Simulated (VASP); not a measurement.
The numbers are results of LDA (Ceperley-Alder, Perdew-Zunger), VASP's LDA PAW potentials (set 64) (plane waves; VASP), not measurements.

VASP ran on this input.

File KPOINTS:
```
Automatic mesh
0
Gamma
9 9 8
0 0 0
```

POSCAR:
```
SnO
1
    3.7673465082     0.0000000000     0.0000000000
    0.0000000000     3.7673465082    -0.0000000000
    0.0000000000    -0.0000000000     4.6397098023
Sn O
2 2
Direct
  1.0000000000   0.5000000000   0.2479298419
  0.5000000000   0.0000000000   0.7520701581
  0.5000000000   0.5000000000   0.0000000000
  0.0000000000   0.0000000000   0.0000000000
```

### INCAR
```
SYSTEM = SnO
PREC = Accurate
ENCUT = 520
EDIFF = 1E-7
NELM = 100
ALGO = Normal
LREAL = .FALSE.
LASPH = .TRUE.
ISMEAR = -5
LMAXMIX = 4
LWAVE = .FALSE.
LCHARG = .TRUE.
LORBIT = 11
NEDOS = 601
ISIF = 2
```

POTCAR, in this order: Sn_d O (LDA.64 set). Program: vasp_std.

The run wrote:

OSZICAR:
```
       N       E                     dE             d eps       ncg     rms          rms(c)
DAV:   1     0.397822526444E+03    0.39782E+03   -0.20750E+04  3624   0.261E+03
DAV:   2     0.246640191805E+02   -0.37316E+03   -0.36771E+03  3912   0.579E+02
DAV:   3    -0.272906224616E+02   -0.51955E+02   -0.51616E+02  4328   0.192E+02
DAV:   4    -0.292117951193E+02   -0.19212E+01   -0.19195E+01  4048   0.412E+01
DAV:   5    -0.292666818747E+02   -0.54887E-01   -0.54878E-01  4856   0.708E+00    0.114E+01
DAV:   6    -0.258229236967E+02    0.34438E+01   -0.22940E+01  6112   0.525E+01    0.479E+00
DAV:   7    -0.257817733991E+02    0.41150E-01   -0.21429E+00  4200   0.982E+00    0.250E+00
DAV:   8    -0.257541743029E+02    0.27599E-01   -0.56219E-01  5480   0.554E+00    0.100E+00
DAV:   9    -0.257307054716E+02    0.23469E-01   -0.15652E-01  5552   0.403E+00    0.230E-01
DAV:  10    -0.257319127372E+02   -0.12073E-02   -0.17016E-02  5304   0.117E+00    0.184E-01
DAV:  11    -0.257312248733E+02    0.68786E-03   -0.45320E-03  5616   0.684E-01    0.230E-02
DAV:  12    -0.257312847664E+02   -0.59893E-04   -0.54696E-04  3816   0.146E-01    0.326E-02
DAV:  13    -0.257312722525E+02    0.12514E-04   -0.51417E-05  5600   0.906E-02    0.352E-03
DAV:  14    -0.257312715537E+02    0.69882E-06   -0.40533E-06  4040   0.182E-02    0.293E-03
DAV:  15    -0.257312701929E+02    0.13607E-05   -0.57516E-07  4888   0.831E-03    0.801E-04
DAV:  16    -0.257312700413E+02    0.15165E-06   -0.37033E-08  2256   0.237E-03    0.598E-04
DAV:  17    -0.257312697231E+02    0.31822E-06   -0.38618E-08  2136   0.159E-03    0.247E-04
DAV:  18    -0.257312697216E+02    0.14779E-08   -0.13918E-08  2016   0.110E-03
   1 F= -.25731270E+02 E0= -.25731270E+02  d E =0.000000E+00
```

**OUTCAR**
```
------------------------ aborting loop because EDIFF is reached ----------------------------------------
  FORCE on cell =-STRESS in cart. coord.  units (eV):
  Direction    XX          YY          ZZ          XY          YZ          ZX
  --------------------------------------------------------------------------------------
  Total        0.0568988      0.0568988     -0.0276121      0.0000000     -0.0000000      0.0000000
  in kB        1.3843679      1.3843679     -0.6718128      0.0000000     -0.0000000      0.0000000
  external PRESSURE =       0.6989743 kB  Pullay stress =       0.0000000 kB
  volume of cell :       65.85
      direct lattice vectors                 reciprocal lattice vectors
     3.767346508  0.000000000  0.000000000     0.265438817  0.000000000  0.000000000
     0.000000000  3.767346508  0.000000000     0.000000000  0.265438817  0.000000000
     0.000000000  0.000000000  4.639709802     0.000000000  0.000000000  0.215530721
 POSITION                                       TOTAL-FORCE (eV/Angst)
 -----------------------------------------------------------------------------------
      0.00000      1.88367      1.15032         0.000000      0.000000     -0.040530
      1.88367      0.00000      3.48939        -0.000000      0.000000      0.040530
      1.88367      1.88367      0.00000         0.000000     -0.000000     -0.000000
      0.00000      0.00000      0.00000         0.000000      0.000000     -0.000000
 -----------------------------------------------------------------------------------
    total drift:                                0.000000      0.000000      0.000000
  FREE ENERGIE OF THE ION-ELECTRON SYSTEM (eV)
  ---------------------------------------------------
  free  energy   TOTEN  =       -25.7312697216 eV

  energy  without entropy=      -25.7312697216  energy(sigma->0) =      -25.73126972

 total charge

# of ion       s       p       d       tot
------------------------------------------
    1        1.255   0.841  10.091  12.187
    2        1.255   0.841  10.091  12.187
    3        1.566   3.430   0.000   4.997
    4        1.566   3.430   0.000   4.997
--------------------------------------------------
tot          5.642   8.543  20.182  34.367
```
(Selected blocks of OUTCAR.)

File OUTCAR:
```
 val. band max:        7.6545960111   @ k =   0.1111   0.0000   0.0000

 cond. band min:       7.5402871829   @ k =   0.4444   0.4444   0.0000


 Fermi energy:         7.6384209869

 k-point     1 :       0.0000    0.0000    0.0000
  band No.  band energies     occupation
      1     -14.3751      2.00000
      2     -13.9160      2.00000
      3     -13.9160      2.00000
      4     -13.8976      2.00000
      5     -13.8534      2.00000
      6     -13.8497      2.00000
      7     -13.7789      2.00000
      8     -13.7755      2.00000
      9     -13.7573      2.00000
     10     -13.7573      2.00000
     11     -12.6469      2.00000
     12      -9.6787      2.00000
     13      -0.1962      2.00000
     14       0.5734      2.00000
     15       1.0764      2.00000
     16       1.0764      2.00000
     17       4.0100      2.00000
     18       4.3393      2.00000
     19       4.3393      2.00000
     20       7.6420      1.40343
     21       9.9527      0.00000
     22      12.1012      0.00000
     23      12.1012      0.00000
     24      12.3625      0.00000

 k-point     2 :       0.1111    0.0000    0.0000
  band No.  band energies     occupation
      1     -14.3676      2.00000
      2     -13.9134      2.00000
      3     -13.9114      2.00000
      4     -13.8966      2.00000
      5     -13.8502      2.00000
      6     -13.8475      2.00000
      7     -13.8329      2.00000
      8     -13.7796      2.00000
      9     -13.7612      2.00000
     10     -13.7563      2.00000
     11     -12.5225      2.00000
     12      -9.7483      2.00000
     13      -0.2711      2.00000
     14       0.6126      2.00000
     15       1.1592      2.00000
     16       1.1619      2.00000
     17       3.8133      2.00000
     18       4.2107      2.00000
     19       4.2224      2.00000
     20       7.6546      1.49260
     21      10.3188      0.00000
     22      11.1175      0.00000
     23      12.1833      0.00000
     24      12.7104      0.00000
...
```

For a metal the tetrahedron method with Blöchl corrections gives inexact stress and forces. Unless said otherwise, spin-orbit coupling is left out, though it shifts the bands of the heavy elements here.

The structure comes from a computed database's SnO entry (P4/nmm); how it stands against other phases isn't given here. It was relaxed first, which changed the volume by -7 %.
